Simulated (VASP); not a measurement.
Output of a VASP run:

OUTCAR:
```
 ion  position               nearest neighbor table
   1  0.333  0.667  0.917-   8 3.21
   2  0.667  0.333  0.083-   7 3.21
   3  0.667  0.333  0.417-   7 3.21
   4  0.333  0.667  0.583-   8 3.21
   5  0.000  0.000  0.250-   8 3.13   8 3.13   8 3.13
   6  0.000  0.000  0.750-   7 3.13   7 3.13   7 3.13
   7  0.667  0.333  0.750-   6 3.13   6 3.13   6 3.13   2 3.21   3 3.21
   8  0.333  0.667  0.250-   5 3.13   5 3.13   5 3.13   1 3.21   4 3.21
  LATTYP: Found a hexagonal cell.
 ALAT       =     5.4200400000
 C/A-ratio  =     1.7810495863
 Subroutine PRICEL returns:
 Original cell was already a primitive cell.
 Subroutine GETGRP returns: Found 24 space group operations
The static configuration has the point symmetry D_3d.
 The point group associated with its full space group is D_6h.
The dynamic configuration has the point symmetry D_3d.
 Subroutine INISYM returns: Found 24 space group operations
 Subroutine IBZKPT returns following result:
 Found     10 irreducible k-points:

 Following reciprocal coordinates:
            Coordinates               Weight
  0.000000  0.000000  0.000000      1.000000
  0.200000 -0.000000  0.000000      6.000000
  0.400000  0.000000  0.000000      6.000000
  0.200000  0.200000  0.000000      6.000000
  0.400000  0.200000  0.000000      6.000000
  0.000000  0.000000  0.333333      2.000000
  0.200000 -0.000000  0.333333     12.000000
  0.400000  0.000000  0.333333     12.000000
  0.200000  0.200000  0.333333     12.000000
  0.400000  0.200000  0.333333     12.000000
   k-points           NKPTS =     10   k-points in BZ     NKDIM =     10   number of bands    NBANDS=     43
   number of dos      NEDOS =    301   number of ions     NIONS =      8
   total plane-waves  NPLWV =  57344
   dimension x,y,z NGX =    32 NGY =   32 NGZ =   56
   dimension x,y,z NGXF=    64 NGYF=   64 NGZF=  112
   ions per type =               6   2
   PREC   = accura    normal or accurate (medium, high low for compatibility)
   ISTART =      0    job   : 0-new  1-cont  2-samecut
   ICHARG =      2    charge: 1-file 2-atom 10-const
   ISPIN  =      1    spin polarized calculation?
   LNONCOLLINEAR =      F non collinear calculations
   LSORBIT =      F    spin-orbit coupling
   INIWAV =      1    electr: 0-lowe 1-rand  2-diag
   ENCUT  =  300.0 eV  22.05 Ry    4.70 a.u.   7.65  7.65 13.63*2*pi/ulx,y,z
   NELM   =    100;   NELMIN=  2; NELMDL= -5     # of ELM steps
   EDIFF  = 0.1E-05   stopping-criterion for ELM
   LREAL  =      F    real-space projection
   NLSPLINE    = F    spline interpolate recip. space projectors
   LMAXMIX     =    4 max onsite mixed and CHGCAR
   VOSKOWN=      0    Vosko Wilk Nusair interpolation
   EDIFFG = 0.1E-04   stopping-criterion for IOM
   NSW    =      0    number of steps for IOM
   NBLOCK =      1;   KBLOCK =      1    inner block; outer block
   IBRION =     -1    ionic relax: 0-MD 1-quasi-New 2-CG
   NFREE  =      0    steps in history (QN), initial steepest desc. (CG)
   ISIF   =      2    stress and relaxation
   ISYM   =      2    0-nonsym 1-usesym 2-fastsym
   TEIN   =    0.0    initial temperature
   TEBEG  =    0.0;   TEEND  =   0.0 temperature during run
   SMASS  =  -3.00    Nose mass-parameter (am)
   PSTRESS=    0.0 pullay stress
   NELECT =      72.0000    total number of electrons
   EFERMI =   0.00;   METHOD = LEGACY
   ISMEAR =    -1;   SIGMA  =   0.05  broadening in eV -4-tet -1-fermi 0-gaus
   IALGO  =     38    algorithm
   LDIAG  =      T    sub-space diagonalisation (order eigenvalues)
   IMIX   =      4    mixing-type and parameters
     AMIX     =   0.40;   BMIX     =  1.00
     AMIX_MAG =   1.60;   BMIX_MAG =  1.00
     AMIN     =   0.10
   GGA     = CA    functional components
   VOSKOWN =     0    Vosko Wilk Nusair interpolation
   LHFCALC =     F    Hartree Fock is set to
   LHFONE  =     F    Hartree Fock one center treatment
   AEXX    =    0.0000 exact exchange contribution
   IVDW    =     0    specifies the selected vdW correction
...
```

File OSZICAR:
```
       N       E                     dE             d eps       ncg     rms          rms(c)
DAV:   1     0.631087910669E+03    0.63109E+03   -0.31014E+04  1012   0.131E+03
DAV:   2     0.351123423603E+02   -0.59598E+03   -0.58889E+03   887   0.414E+02
DAV:   3    -0.202276183997E+02   -0.55340E+02   -0.53560E+02   972   0.155E+02
DAV:   4    -0.221211608850E+02   -0.18935E+01   -0.18902E+01   927   0.265E+01
DAV:   5    -0.221971347951E+02   -0.75974E-01   -0.75970E-01  1199   0.463E+00    0.339E+00
DAV:   6    -0.213337412137E+02    0.86339E+00   -0.12958E+00   915   0.521E+00    0.160E+00
DAV:   7    -0.211505326626E+02    0.18321E+00   -0.63847E-01   970   0.266E+00    0.620E-01
DAV:   8    -0.211438166523E+02    0.67160E-02   -0.64089E-02   993   0.209E+00    0.206E-01
DAV:   9    -0.211428196014E+02    0.99705E-03   -0.13187E-02   930   0.776E-01    0.918E-02
DAV:  10    -0.211427256161E+02    0.93985E-04   -0.12512E-03  1191   0.185E-01    0.189E-02
DAV:  11    -0.211427644613E+02   -0.38845E-04   -0.21560E-04   932   0.882E-02    0.134E-02
DAV:  12    -0.211427509744E+02    0.13487E-04   -0.51765E-05   940   0.518E-02    0.228E-03
DAV:  13    -0.211427509832E+02   -0.87384E-08   -0.26806E-06   687   0.805E-03
   1 F= -.21142751E+02 E0= -.21140292E+02  d E =-.491829E-02
```

File OUTCAR:
```
------------------------ aborting loop because EDIFF is reached ----------------------------------------
  FORCE on cell =-STRESS in cart. coord.  units (eV):
  Direction    XX          YY          ZZ          XY          YZ          ZX
  --------------------------------------------------------------------------------------
  Total       -2.0660337     -2.0660334     -2.0143283      0.0000000      0.0000000      0.0000000
  in kB      -13.4782618    -13.4782599    -13.1409498      0.0000000      0.0000000      0.0000000
  external PRESSURE =     -13.3658239 kB  Pullay stress =       0.0000000 kB
  volume of cell :      245.59
      direct lattice vectors                 reciprocal lattice vectors
     5.420040000  0.000000000  0.000000000     0.184500483  0.106521411  0.000000000
    -2.710020000  4.693892000  0.000000000     0.000000000  0.213042822  0.000000000
     0.000000000  0.000000000  9.653360000     0.000000000  0.000000000  0.103590874
  FREE ENERGIE OF THE ION-ELECTRON SYSTEM (eV)
  ---------------------------------------------------
  free  energy   TOTEN  =       -21.1427509832 eV

  energy  without entropy=      -21.1378326918  energy(sigma->0) =      -21.14029184
```
(Selected blocks of OUTCAR.)

File POSCAR:
```
Na3Bi
1
    5.4200400000     0.0000000000     0.0000000000
   -2.7100200000     4.6938920000     0.0000000000
    0.0000000000     0.0000000000     9.6533600000
Na Bi
6 2
Direct
  0.3333330000   0.6666670000   0.9172900000
  0.6666670000   0.3333330000   0.0827100000
  0.6666670000   0.3333330000   0.4172900000
  0.3333330000   0.6666670000   0.5827100000
  0.0000000000   0.0000000000   0.2500000000
  0.0000000000   0.0000000000   0.7500000000
  0.6666670000   0.3333330000   0.7500000000
  0.3333330000   0.6666670000   0.2500000000
```

Question: Write an INCAR and KPOINTS that could have produced this output.

Answer: This is not unique; one that fits is the input of the run itself, LDA (Ceperley-Alder, Perdew-Zunger), plane waves, VASP's LDA PAW potentials (set 64).

### INCAR
```
SYSTEM = Na3Bi
PREC = Accurate
ENCUT = 300
EDIFF = 1E-6
NELM = 100
ALGO = Normal
LREAL = .FALSE.
LASPH = .TRUE.
ISMEAR = -1
SIGMA = 0.05
LMAXMIX = 4
LWAVE = .FALSE.
LCHARG = .FALSE.
ISIF = 2
```

File KPOINTS:
```
Automatic mesh
0
Gamma
5 5 3
0 0 0
```

POTCAR, in this order: Na_pv Bi_d (LDA.64 set). Program: vasp_std.

At this cut-off the stress carries a Pulay error, which pulls relaxed volumes low.

The structure comes from a computed database's Na3Bi entry (P6_3/mmc); how it stands against other phases isn't given here. The cell was not relaxed at this level.
